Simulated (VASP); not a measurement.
A convergence study with VASP on Ta (bcc): one setting is varied, all else stays as given below, so the limit is that of these other settings.

```xyz
1
Lattice="-1.6500 1.6500 1.6500 1.6500 -1.6500 1.6500 1.6500 1.6500 -1.6500" Properties=species:S:1:pos:R:3 pbc="T T T"
Ta     0.0000     0.0000     0.0000
```

Calculation: PBEsol GGA, VASP's PBE PAW potentials (set 64) (plane waves; VASP 6.6.1). The tightest run used: 550 eV cut-off, 21×21×21 Monkhorst-Pack mesh, first-order Methfessel-Paxton smearing of 0.10 eV, potentials Ta_pv.

Task: The settings run are 1×1×1 mesh; 2×2×2 mesh; 3×3×3 mesh; 4×4×4 mesh; 5×5×5 mesh; 6×6×6 mesh; 7×7×7 mesh; 8×8×8 mesh; 9×9×9 mesh; 10×10×10 mesh; 11×11×11 mesh; 12×12×12 mesh; 13×13×13 mesh; 14×14×14 mesh; 15×15×15 mesh; 16×16×16 mesh; 17×17×17 mesh; 18×18×18 mesh; 19×19×19 mesh; 20×20×20 mesh; 21×21×21 mesh. From which on does the energy per atom stay within 0.005 eV/atom of the tightest run?

Result: From 12×12×12 mesh on: it is off by 0.0040 there and by no more than 0.005 in any finer run, while 11×11×11 mesh is off by 0.0064.
```
setting        E (eV/atom)  pressure (GPa)  irreducible k-points  difference judged (eV/atom)
-------------  -----------  --------------  --------------------  ---------------------------
1×1×1 mesh        -12.1436          108.99                     1                       0.4048
2×2×2 mesh        -10.1650           28.85                     2                       2.3834
3×3×3 mesh        -12.7082           -3.85                     4                       0.1598
4×4×4 mesh        -12.6730           -8.68                     6                       0.1246
5×5×5 mesh        -12.4680            0.53                    10                       0.0804
6×6×6 mesh        -12.5721           -4.97                    14                       0.0237
7×7×7 mesh        -12.5757           -2.38                    20                       0.0273
8×8×8 mesh        -12.5188           -1.26                    26                       0.0296
9×9×9 mesh        -12.5259           -3.59                    35                       0.0225
10×10×10 mesh     -12.5505           -4.05                    44                       0.0021
11×11×11 mesh     -12.5548           -4.03                    56                       0.0064
12×12×12 mesh     -12.5523           -2.77                    68                       0.0040
13×13×13 mesh     -12.5460           -2.46                    84                       0.0024
14×14×14 mesh     -12.5437           -3.35                   100                       0.0047
15×15×15 mesh     -12.5479           -3.64                   120                       0.0004
16×16×16 mesh     -12.5497           -3.48                   140                       0.0013
17×17×17 mesh     -12.5494           -3.36                   165                       0.0010
18×18×18 mesh     -12.5489           -3.13                   190                       0.0005
19×19×19 mesh     -12.5471           -3.14                   220                       0.0013
20×20×20 mesh     -12.5475           -3.23                   250                       0.0009
21×21×21 mesh     -12.5484           -3.42                   286                       0.0000
```

The compound is Ta in the bcc structure. The cell was not relaxed at this level.
